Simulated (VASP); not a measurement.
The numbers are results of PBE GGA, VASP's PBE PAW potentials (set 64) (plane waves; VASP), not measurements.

A VASP calculation is set up with these files.

File POSCAR:
```
Rh(110) slab
1
    2.7080520107     0.0000000000     0.0000000000
    0.0000000000     3.8297635512     0.0000000000
   -0.0000000000    -0.0000000000    31.3657987586
Rh
12
Direct
  0.0000000000   0.0000000000   0.2625710000
  0.5000000000   0.5000000000   0.3057400000
  0.0000000000   0.0000000000   0.3489090000
  0.5000000000   0.5000000000   0.3920780000
  0.0000000000   0.0000000000   0.4352470000
  0.5000000000   0.5000000000   0.4784160000
  0.0000000000   0.0000000000   0.5215840000
  0.5000000000   0.5000000000   0.5647530000
  0.0000000000   0.0000000000   0.6079220000
  0.5000000000   0.5000000000   0.6510910000
  0.0000000000   0.0000000000   0.6942600000
  0.5000000000   0.5000000000   0.7374290000
```

### INCAR
```
ALGO = Normal
DIPOL = 0.5 0.5 0.5
EDIFF = 1E-5
EDIFFG = -0.03
ENCUT = 400
GGA = PE
IBRION = 2
IDIPOL = 3
ISIF = 2
ISMEAR = 1
LASPH = .TRUE.
LCHARG = .FALSE.
LDIPOL = .TRUE.
LMAXMIX = 4
LREAL = .FALSE.
LWAVE = .TRUE.
NELM = 100
NELMIN = 4
NSW = 50
PREC = Normal
SIGMA = 0.1
SYSTEM = Rh(110) slab
```

KPOINTS:
```
Regular mesh
0
Gamma
  10 7 1
```

POTCAR, in this order: Rh_pv (PBE.64 set). Program: vasp_std.

### Question
What will the output report for the number of irreducible k-points (NKPTS), largest plane-wave count, number of space-group operations, FFT grid (NGX, NGY, NGZ)?

### Answer

```yaml
number of irreducible k-points (NKPTS): 24
largest_plane_wave_count: 5987
number_of_space_group_operations: 8
FFT grid (NGX, NGY, NGZ): 14 × 20 × 160
```

The cell is a thin slab with vacuum, built from Rh (fcc): (110) face.
